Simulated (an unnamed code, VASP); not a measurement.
# Au (Au strained to the junction's net) in two plane-wave programs

Wanted: the spread between two codes on one cell, functional and k mesh. The structure shown is the end of the unnamed-code relaxation below.

Method: plane waves, with VASP 6.6.1 beside it; PBE, in the unnamed code.

### 1. Set-up

The structure is tetragonal, space group I4/mmm (No. 139). Conventional cell: a = 2.840 Å, b = 2.840 Å, c = 4.410 Å, α = 90.00°, β = 90.00°, γ = 90.00°. Au has 12 Au at 2.84 to 2.98 Å nearest.

Coordinates:

```cif
data_structure
_symmetry_space_group_name_H-M 'I4/mmm'
_symmetry_Int_Tables_number 139
_cell_length_a 2.8400
_cell_length_b 2.8400
_cell_length_c 4.4105
_cell_angle_alpha 90.000
_cell_angle_beta 90.000
_cell_angle_gamma 90.000
_cell_volume 35.57
loop_
_atom_site_label
_atom_site_type_symbol
_atom_site_symmetry_multiplicity
_atom_site_Wyckoff_symbol
_atom_site_fract_x
_atom_site_fract_y
_atom_site_fract_z
_atom_site_occupancy
Au1 Au 2 a 0.00000 0.00000 0.00000 1
```

### 2. The unnamed code: relaxation, PBE

The unnamed code runs on its default PAW (the set named soft_2) files.

This run makes the geometry at which the two programs are then compared.

Contents of input.yaml:

```yaml
crystal:
  lattice:
    - [2.84, 0.0, 0.0]
    - [0.0, 2.84, 0.0]
    - [0.0, 0.0, 4.260543438]
  atoms:
    - { symbol: Au, position: [0.0, 0.0, 0.0] }
    - { symbol: Au, position: [0.5, 0.5, 0.5] }
kpoints:
  mp_grid: { grid: [12, 12, 7] }
scf:
  occupations: { method: fermi_dirac, width: 0.1 }
  max_iter: 150
hamiltonian:
  xc: pbe
relax:
  f_tol: 0.01
  max_steps: 40
  cell: { fix: [a, b, angles] }
```

Run with:

```console
$ dft run input.yaml --threads 4 --pin off --max-ram 10240MiB --backend cpu --events-out ev --progress --plain --runs-dir out
```

Numbers of over 12 decimals in the logs are rounded to 6 here.

Log:

```text
Engine: dft, aarch64-unknown-linux-gnu
Pseudopotentials: kind: paw
Pseudopotential: Au, paw, valence charge 19, recommended cutoff 420 eV (normal), Au.paw
Functional definition: PBE
  parameter kappa = 0.804
  parameter beta = 0.066725
  exchange = pbe_x(kappa = kappa, mu = beta*pi^2/3)
  correlation = pbe_c(beta = beta)
Crystal: 2 atoms, lattice volume = 34.364 Å³
Basis set: ecut = 420 eV, 675 PW (Γ), exchange–correlation on 40×40×60 points (8 copies of the dense FFT grid, shifted against one another)
Bands: 23, of which v1, the nominal top of the filled ones, is band 19 counted from 1 (18 counted from 0)
Symmetry: 32 space group operations
Space group: I4/mmm (ITA 139), of the structure as read, at distance tolerance 3.3e-5 Å
k-points: 112 of 1008
Non-local potential: Au, projectors of the file, l = 0: 3, l = 1: 2, l = 2: 2, l = 3: 1
PAW form: soft (Blöchl's): semilocal exchange-correlation on the pseudo side does not see the compensation charge
PAW one-centre angular grid: Au, 590 points (default); XC on 64 Gauss nodes
Initial density: superposition of atomic densities (neutral atoms: chi_scale 0, normalization atom), corrected by the library's trained network
Initial wavefunctions: pseudopotential atomic-orbital guess
Functional: x = pbe(κ = 0.804, μ = 0.219515), c = pbe(β = 0.066725)
SCF iter   1: F=—  HF=-26298.616856 eV  |F-HF|=—  |Δ(HF+E_count)|=         —  Δρ=1.57e-3  dr2=1.57e-4  ethr=1.77e-3  ⟨swp⟩=4.5  Hψ=9527  notcnv=0
preconditioner: auto → Kerker (q_TF=auto, 2.774 Å⁻¹)  [metal: Δε(μ)=0.040 eV  Ē_g=10.899 eV  σ=0.100 eV  W_gap=0.10  n_scr=14 (ndim 8)  ℏωp=29.7 eV  f_vac=0.000  D(μ)=0.68/eV (n_scr^D=2)]
SCF iter   2: F=—  HF=-26298.618157 eV  |F-HF|=—  |Δ(HF+E_count)|=   1.30e-3  Δρ=8.81e-4  dr2=5.04e-5  ethr=4.12e-7  ⟨swp⟩=2.6  Hψ=5887  notcnv=0
SCF iter   3: F=—  HF=-26298.618354 eV  |F-HF|=—  |Δ(HF+E_count)|=   1.97e-4  Δρ=8.36e-5  dr2=1.13e-6  ethr=1.33e-7  ⟨swp⟩=2.0  Hψ=3809  notcnv=0
iter 4 did not close the SCF: its close was put off for the readings that it lacked (scf_convergence_deferred on its scf_iter line)
SCF iter   4: F=-26298.618355 eV  HF=-26298.618355 eV  |F-HF|=2.40e-8  |Δ(HF+E_count)|=   1.09e-6  Δρ=1.89e-5  dr2=8.91e-8  ethr=2.98e-9  ⟨swp⟩=2.1  Hψ=3538  notcnv=0
iter 5 did not close the SCF: its close was put off for the readings that it lacked (scf_convergence_deferred on its scf_iter line)
SCF iter   5: F=-26298.618355 eV  HF=-26298.618355 eV  |F-HF|=2.90e-9  |Δ(HF+E_count)|=   2.43e-8  Δρ=4.95e-6  dr2=6.13e-9  ethr=2.34e-10  ⟨swp⟩=1.0  Hψ=2571  notcnv=0
SCF iter   6: F=-26298.618355 eV  HF=-26298.618355 eV  |F-HF|=1.42e-10  |Δ(HF+E_count)|=   3.14e-9  Δρ=9.83e-7  dr2=2.42e-10  ethr=1.61e-11  ⟨swp⟩=1.4  Hψ=6810  notcnv=0
SCF 1 converged in 6 iterations: F = -26298.618355 eV  dr2 = 2.42e-10
  greatest PAW one-centre occupation: 1.000 electrons in one spin orbital (limit 2), on the Au atom at site 1 (counted from 0), in its partial waves of l = 0
relax step   1: F+E_penalty+E_count = -26298.61835478 eV  Δ(F+E_penalty+E_count) = +0.000e0 eV  max|allowed force component| = 1.008e-29 eV/Å  Δτ_max = 0.0000 Å  P = +7.172 GPa  Ω = 34.364 Å³  fix = [a, b, alpha, beta, gamma]  reactions: a +7.770, b +7.770 GPa  (6 SCF iters, dr2 threshold 1.00e-7 eV, accepted)
[...]
relax step   2: F+E_penalty+E_count = -26298.63642011 eV  Δ(F+E_penalty+E_count) = -1.807e-2 eV  max|allowed force component| = 1.085e-30 eV/Å  Δτ_max = 0.0000 Å  P = +0.058 GPa  Ω = 36.039 Å³  energy of the carried Pulay correction = -5.847e-4 eV  fix = [a, b, alpha, beta, gamma]  reactions: a +1.055, b +1.055 GPa  (5 SCF iters, dr2 threshold 2.00e-7 eV, accepted)
[...]
relax step   3: F+E_penalty+E_count = -26298.63939144 eV  Δ(F+E_penalty+E_count) = -2.971e-3 eV  max|allowed force component| = 1.420e-29 eV/Å  Δτ_max = 0.0000 Å  P = +1.545 GPa  Ω = 35.629 Å³  energy of the carried Pulay correction = -4.443e-4 eV  fix = [a, b, alpha, beta, gamma]  reactions: a +2.443, b +2.443 GPa  (4 SCF iters, dr2 threshold 2.00e-7 eV, accepted)
[...]
relax step   4: F+E_penalty+E_count = -26298.63945690 eV  Δ(F+E_penalty+E_count) = -6.545e-5 eV  max|allowed force component| = 5.547e-30 eV/Å  Δτ_max = 0.0000 Å  P = +1.760 GPa  Ω = 35.573 Å³  energy of the carried Pulay correction = -4.250e-4 eV  fix = [a, b, alpha, beta, gamma]  reactions: a +2.645, b +2.645 GPa  (3 SCF iters, dr2 threshold 1.59e-7 eV, accepted)
[...]
relax step   5: F+E_penalty+E_count = -26298.63983558 eV  Δ(F+E_penalty+E_count) = -3.787e-4 eV  max|allowed force component| = 4.733e-30 eV/Å  Δτ_max = 0.0000 Å  P = +1.751 GPa  Ω = 35.573 Å³  fix = [a, b, alpha, beta, gamma]  reactions: a +2.638, b +2.638 GPa  stress off target by 2.43e-2 GPa on what of the cell is left free  SCF on the basis re-selected at this cell (its energy is not comparable with the rows above)  (6 SCF iters)
basis re-selected at this cell: Δ(F+E_penalty+E_count) = -3.787e-4 eV, ΔP = -0.009 GPa vs the last step (what re-selecting the basis moved, of the pressure what is left beyond the Pulay correction that the steps carried, after the strain that the cell walked since its last selection, with what the two solves' SCF thresholds leave and, on support functions, any second-order correction that the steps lacked; it is no m [...]
SCF converged after 6 iterations
Free energy (F): -26298.639836 eV
Harris-Foulkes:  -26298.639836 eV  (|F-HF|=3.64e-12)
Internal energy: -26298.618057 eV  (E = F + TS)
E sigma→0 (E₀):  -26298.628946 eV
Entropy (-TS):   -0.021779 eV (-10.889 meV/atom)
Fermi energy:    19.518934 eV
--- Per-component energies (eV) ---
  E_band       = -451.081773
  E_kinetic    = 1208.626048
  E_local      = -3537.325601  (includes V_loc(G=0)·N_el)
  E_nonlocal   = 148.593661
  E_hartree    = 1500.983427
  E_xc         = -455.572781
  E_vxc        = -549.864227  (∫ρ·V_xc dr)
  E_paw        = -19413.428643  (= ΣΔE_a)
  E_vpaw       = -723.081340  (= ΣTr[D̂ρ^β])
  E_aug_tail   = 0.002848  (compensation charges beyond the density's cutoff)
  E_ewald      = -5750.497015
  E_smearing   = -0.021779  (= −TS)
  E_closure    = 0.000000  (closes the sum)
  Σ components = -26298.639836   (vs F -26298.639836, Δ=0.00e0)
--- Forces (eV/Å), atoms counted from 1 ---
  atom   1  Au    -0.00000000     0.00000000     0.00000000
  atom   2  Au    -0.00000000    -0.00000000    -0.00000000
  max |Σ_I F_I| component: 1.90e-29 eV/Å
--- Stress (GPa, compression-positive) ---
        2.638220       0.000000      -0.000000
        0.000000       2.638220       0.000000
       -0.000000       0.000000      -0.024301
  P = ⅓ Tr σ = 1.7507 GPa (17.507 kbar)
--- Relaxed structure (4 steps of the walk, 4 accepted, 1 SCFs on fresh bases) ---
  F+E_penalty+E_count = -26298.63983558 eV   max|allowed force component| = 4.733e-30 eV/Å   (the final SCF, on the basis selected at the relaxed cell)
  cell:  # Å, volume = 35.5731 Å³
    - [2.84, 0, 0]
    - [0, 2.84, 0]
    - [0, 0, 4.410475]
  atoms:
    - { symbol: Au, position: [0.0, 0.0, 0.0] }
    - { symbol: Au, position: [0.5, 0.5, 0.500000] }
```

Wall time 4.4 s (4 threads of Arm Neoverse V1, shared host); peak memory 0.37 GiB.

### 3. VASP: single point, PBE

The same cell, functional, mesh and smearing now go to VASP, with its own data sets.

Lines of VASP's logs that name or quote its potential files are left out.

Contents of INCAR:

```
SYSTEM = Au
PREC = Accurate
ENCUT = 500
EDIFF = 1E-06
NELM = 120
ISMEAR = -1
SIGMA = 0.1
LREAL = .FALSE.
ALGO = Normal
GGA = PE
NBANDS = 17
LASPH = .TRUE.
LORBIT = 11
LWAVE = .FALSE.
LCHARG = .FALSE.
ISIF = 2
GGA_COMPAT = .FALSE.
KPAR = 2
```

Contents of POSCAR:

```
Au
1.0
    2.8400000000      0.0000000000      0.0000000000
    0.0000000000      2.8400000000      0.0000000000
    0.0000000000      0.0000000000      4.4104750301
Au
2
Direct
    0.0000000000      0.0000000000      0.0000000000
    0.5000000000      0.5000000000      0.5000000000
```

Contents of KPOINTS:

```
Automatic mesh
0
Gamma
12 12 7
0 0 0
```

Potentials, in the order of the species: Au (PBE family, release 64).

Run with:

```console
$ mpirun -np 2 vasp_std
```

Log:

```text
[banner, memory and clock lines left out]
running    2 mpi-ranks, on    1 nodes
 distrk:  each k-point on    1 cores,    2 groups
 distr:  one band on    1 cores,    1 groups

 POSCAR found type information on POSCAR Au
 POSCAR found :  1 types and       2 ions
 LDA part: xc-table for (Slater+PW92), standard interpolation
 POSCAR, INCAR and KPOINTS ok, starting setup
 FFT: planning ... GRIDC
 FFT: planning ... GRID_SOFT
 FFT: planning ... GRID
 WAVECAR not read
 entering main loop
       N       E                     dE             d eps       ncg     rms          rms(c)
DAV:   1     0.118152005310E+03    0.11815E+03   -0.11291E+04  3984   0.119E+03
DAV:   2    -0.518955002036E+01   -0.12334E+03   -0.11768E+03  4082   0.259E+02
DAV:   3    -0.695749775096E+01   -0.17679E+01   -0.17599E+01  4537   0.319E+01
DAV:   4    -0.696501711146E+01   -0.75194E-02   -0.75187E-02  4342   0.219E+00
DAV:   5    -0.696508522064E+01   -0.68109E-04   -0.68109E-04  4570   0.217E-01    0.116E+01
DAV:   6    -0.646218383829E+01    0.50290E+00   -0.10307E+00  3994   0.948E+00    0.754E+00
DAV:   7    -0.642948422105E+01    0.32700E-01   -0.10043E-01  4447   0.292E+00    0.341E+00
DAV:   8    -0.642568311145E+01    0.38011E-02   -0.69765E-03  4096   0.687E-01    0.356E-01
DAV:   9    -0.642565026072E+01    0.32851E-04   -0.40849E-05  4540   0.570E-02    0.345E-02
DAV:  10    -0.642566505617E+01   -0.14795E-04   -0.72440E-06  4264   0.278E-02    0.717E-03
DAV:  11    -0.642566473661E+01    0.31956E-06   -0.15913E-07  2375   0.325E-03
   1 F= -.64256647E+01 E0= -.64147200E+01  d E =-.218894E-01
```

Parts of OUTCAR (step 3):

```text
ion  position               nearest neighbor table
   1  0.000  0.000  0.000-   2 2.98   2 2.98   2 2.98   2 2.98   2 2.98   2 2.98   2 2.98   2 2.98

  LATTYP: Found a simple tetragonal cell.
 ALAT       =     2.8400000000
 C/A-ratio  =     1.5529841655

 Subroutine GETGRP returns: Found 16 space group operations
 (whereof 16 operations were pure point group operations)

The static configuration has the point symmetry D_4h.

 Found    112 irreducible k-points:

   k-points           NKPTS =    112   k-points in BZ     NKDIM =    112   number of bands    NBANDS=     17

   dimension x,y,z NGX =    24 NGY =   24 NGZ =   32
   dimension x,y,z NGXF=    48 NGYF=   48 NGZF=   64

   ENCUT  =  500.0 eV  36.75 Ry    6.06 a.u.   5.18  5.18  8.04*2*pi/ulx,y,z

   NELECT =      22.0000    total number of electrons

 k-points in reciprocal lattice and weights: Automatic mesh
   0.00000000  0.00000000  0.00000000       0.001
   0.08333333  0.00000000  0.00000000       0.004
   0.16666667  0.00000000  0.00000000       0.004
   0.25000000  0.00000000  0.00000000       0.004
   0.33333333  0.00000000  0.00000000       0.004
   0.41666667  0.00000000  0.00000000       0.004
   0.50000000  0.00000000  0.00000000       0.002
   0.08333333  0.08333333  0.00000000       0.004
   0.16666667  0.08333333  0.00000000       0.008
[...]
0.50000000  0.41666667  0.42857143       0.008
   0.50000000  0.50000000  0.42857143       0.002

 average (electrostatic) potential at core
       1 -64.7017       2 -64.7017

 E-fermi :   8.8085

 k-point     1 :       0.0000    0.0000    0.0000
  band No.  band energies     occupation
    ...
      7       5.2256      2.00000
      8       6.1109      2.00000
      9       6.8269      2.00000
     10       7.0588      2.00000
     11       7.0588      2.00000
     12       8.9815      0.30124
     13      12.8566      0.00000
     14      19.7760      0.00000
     15      19.7760      0.00000
     16      23.4783      0.00000
    ...

 k-point     2 :       0.0833    0.0000    0.0000
  band No.  band energies     occupation
    ...
      7       5.2566      2.00000
      8       6.0388      2.00000
      9       6.4920      2.00000
     10       6.7101      2.00000
     11       7.0224      2.00000
     12       9.7066      0.00025
     13      12.7957      0.00000
     14      18.9278      0.00000
     15      20.0855      0.00000
     16      23.6374      0.00000
    ...

 k-point     3 :       0.1667    0.0000    0.0000
  band No.  band energies     occupation
    ...
      7       5.3901      2.00000
      8       5.6053      2.00000
      9       5.8486      2.00000
     10       6.4061      2.00000
     11       6.9141      2.00000
     12      11.0683      0.00000
     13      12.6162      0.00000
     14      17.2091      0.00000
     15      20.9629      0.00000
     16      23.8857      0.00000
    ...

  Total        0.5336488      0.5336488     -0.0566565      0.0000000      0.0000000      0.0000000
  in kB       24.0349961     24.0349961     -2.5517521      0.0000000      0.0000000      0.0000000
  external PRESSURE =      15.1727467 kB  Pullay stress =       0.0000000 kB

  energy-cutoff  :      500.00
  volume of cell :       35.57
      direct lattice vectors                 reciprocal lattice vectors
     2.840000000  0.000000000  0.000000000     0.352112676  0.000000000  0.000000000
     0.000000000  2.840000000  0.000000000     0.000000000  0.352112676  0.000000000
     0.000000000  0.000000000  4.410475030     0.000000000  0.000000000  0.226732947

 POSITION                                       TOTAL-FORCE (eV/Angst)
 -----------------------------------------------------------------------------------
      0.00000      0.00000      0.00000         0.000000      0.000000      0.000000
      1.42000      1.42000      2.20524        -0.000000     -0.000000     -0.000000
 -----------------------------------------------------------------------------------
    total drift:                                0.000000      0.000000     -0.000000

  FREE ENERGIE OF THE ION-ELECTRON SYSTEM (eV)
  ---------------------------------------------------
  free  energy   TOTEN  =        -6.4256647366 eV

  energy  without entropy=       -6.4037753188  energy(sigma->0) =       -6.41472003

 total charge
# of ion       s       p       d       tot
------------------------------------------
    1        0.529   0.326   8.757   9.612
    2        0.529   0.326   8.757   9.612
--------------------------------------------------
tot          1.058   0.652  17.515  19.224

[... 3 further parts left out ...]
```

The run ends at a pressure of 1.52 GPa.

### 4. Comparison

Known differences besides the potentials themselves: the data sets hold 38 valence electrons in the unnamed code (on its default PAW (the set named soft_2) files) and 22 in VASP; the cutoff is 420 eV in the unnamed code and 500 eV in VASP; the unnamed code's pressure holds a Pulay correction, VASP's none. Total energies have different zeros and are not compared.

The two programs side by side:

| quantity | unnamed code | VASP | difference |
| --- | --- | --- | --- |
| pressure (GPa) | 1.75 | 1.52 | +0.23 |

### 5. Results

```yaml
difference_in_pressure_single_point_pbe: 0.23 GPa
```

What this shows: The difference in pressure is 0.23 GPa (single point, PBE), within the 1 GPa picked in this series as the mark of a large difference. The data sets hold unlike numbers of valence electrons (38 in the unnamed code and 22 in VASP), so part of the differences may come from the potentials. How closely two codes agree says nothing of how well the functional describes the real material.

[Lines on the potential files, build, host, timing and source positions are cut from VASP's logs without a mark.]

[Logs are printed without paths, hosts, clocks, repeated set-up lines and the standing remarks that a program may print on its own settings, such as how far it seeks lower states.]

[Hosts, paths, dates, database ids (printed as entryN), source tags and the programs' standing remarks are cut or masked in the printed files.]

[VASP runs that did not converge can be left out without a line of their own.]
